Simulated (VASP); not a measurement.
Data:

```
InPS4
1.0
   -2.86359     2.86359     4.53970
    2.86359    -2.86359     4.53970
    2.86359     2.86359    -4.53970
In P S
1 1 4
Direct
  0.00000   0.00000   0.00000
  0.75000   0.25000   0.50000
  0.10133   0.56364   0.92689
  0.43636   0.36325   0.53769
  0.63675   0.17444   0.07311
  0.82556   0.89867   0.46231
```

Calculation: PBEsol GGA, VASP's PBE PAW potentials (set 64) (plane waves; VASP). Run with 300 eV cut-off, 6×6×6 Γ-centred mesh, Fermi-Dirac smearing of 0.050 eV, potentials In_d P S.

Unless said otherwise, spin-orbit coupling is left out, though it shifts the bands of the heavy elements here.

Give the energies of bands 11 to 24 at the high-symmetry points, in eV from the valence-band maximum.

```tsv
band	Γ	X	P	N	M	S	R
11	-5.15	-6.27	-6.15	-5.51	-5.60	-5.67	-6.00
12	-5.15	-4.73	-4.85	-5.01	-4.54	-4.74	-4.68
13	-4.48	-4.46	-4.81	-4.43	-4.54	-4.41	-4.44
14	-3.99	-3.40	-2.92	-3.67	-4.03	-3.99	-3.83
15	-3.10	-2.49	-2.41	-2.69	-2.21	-2.75	-2.59
16	-1.91	-2.29	-2.29	-2.26	-2.06	-2.00	-2.26
17	-1.40	-1.67	-1.83	-1.61	-1.82	-1.71	-1.51
18	-1.40	-1.33	-1.25	-1.38	-1.82	-1.20	-1.33
19	-0.64	-0.68	-0.60	-1.16	-0.86	-1.04	-0.89
20	-0.64	-0.56	-0.52	-0.47	-0.45	-0.68	-0.49
21	-0.42	0.00	-0.38	-0.30	-0.45	-0.22	-0.19
22	2.33	2.45	2.75	2.77	2.55	2.77	2.66
23	3.10	3.13	3.06	3.49	2.83	2.88	3.07
24	3.74	3.94	3.82	4.05	3.61	3.72	3.99
```

The gap is indirect, 2.34 eV, from the valence maximum at X to the conduction minimum at Γ.

The structure comes from a computed database's InPS4 entry (I-4); how it stands against other phases isn't given here. The cell was not relaxed at this level.
